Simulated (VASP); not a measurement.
These are PBE GGA, VASP's PBE PAW potentials (set 64) (plane waves; VASP) values and carry that method's errors.

VASP input:

File POSCAR:
```
HfN(100) slab
1
    3.2062957371     0.0000000000     0.0000000000
    0.0000000000     3.2062957371    -0.0000000000
   -0.0000000000    -0.0000000000    33.1852882333
Hf N
8 8
Direct
  0.0000000000   0.5000000000   0.2608830000
  0.5000000000   0.0000000000   0.3292020000
  0.0000000000   0.5000000000   0.3975210000
  0.5000000000   0.0000000000   0.4658400000
  0.0000000000   0.5000000000   0.5341600000
  0.5000000000   0.0000000000   0.6024790000
  0.0000000000   0.5000000000   0.6707980000
  0.5000000000   0.0000000000   0.7391170000
  0.0000000000   0.5000000000   0.3292020000
  0.5000000000   0.0000000000   0.2608830000
  0.0000000000   0.5000000000   0.4658400000
  0.5000000000   0.0000000000   0.3975210000
  0.0000000000   0.5000000000   0.6024790000
  0.5000000000   0.0000000000   0.5341600000
  0.0000000000   0.5000000000   0.7391170000
  0.5000000000   0.0000000000   0.6707980000
```

KPOINTS:
```
Automatic
0
Gamma
9 9 1
```

INCAR:
```
! general
SYSTEM  = HfN(100) slab
PREC    = Normal
ENCUT   = 450
LREAL   = .False.
LASPH   = .True.

! electronic loop
EDIFF   = 1E-5
NELM    = 100
NELMIN  = 4
ALGO    = Normal
LMAXMIX = 6

! smearing
ISMEAR  = 1
SIGMA   = 0.1

! functional
GGA     = PE

! ions
IBRION  = 2
NSW     = 50
ISIF    = 2
EDIFFG  = -0.03

! output
LWAVE   = .True.
LCHARG  = .False.

! other
LDIPOL  = .True.
IDIPOL  = 3
DIPOL   = 0.5 0.5 0.5
```

POTCAR, in this order: Hf_pv N (PBE.64 set). Program: vasp_std.

What will the output report for the number of irreducible k-points (NKPTS), largest plane-wave count, number of space-group operations, FFT grid (NGX, NGY, NGZ)?

```yaml
number of irreducible k-points (NKPTS): 15
largest_plane_wave_count: 7447
number_of_space_group_operations: 16
FFT grid (NGX, NGY, NGZ): 18 × 18 × 180
```

The cell is a thin slab with vacuum, built from HfN (rock salt): (100) face.
